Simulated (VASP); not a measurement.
## BAs (relaxed from the alpha-GeTe structure, space group R3m): computed properties

Level of theory: r2SCAN meta-GGA, VASP's PBE PAW potentials (set 64) (plane waves; VASP 6.6.1).

For BAs, the space group is R3m (160), the cell is a = 3.369 Å, b = 3.369 Å, c = 11.971 Å, α = 90.00°, β = 90.00°, γ = 120.00° and the volume per atom is 19.61 Å³/atom. The band gap (over mesh and band path) is 0.94 eV and the smallest direct gap (over mesh and band path) comes out as 0.96 eV. The density is 3.63 g/cm³.

```xyz
2
Lattice="1.6845 0.9725 3.9902 -1.6845 0.9725 3.9902 0.0000 -1.9451 3.9902" Properties=species:S:1:pos:R:3 pbc="T T T"
B      0.0000     0.0000     9.9879
As     0.0000     0.0000     1.9827
```

The structure was generated: BAs was put into the alpha-GeTe type (R3m), which need not be its known phase. It was relaxed first, which changed the volume by +69 %: the crystal opened into nearly flat BAs sheets and is no longer of the alpha-GeTe type. The relaxation kept the plane-wave basis of the much smaller starting cell, and r2SCAN has no long-range dispersion, so the sheet spacing, and with it c, the volume and the density, is rough. Symmetry was kept, so distortions that lower it aren't found.
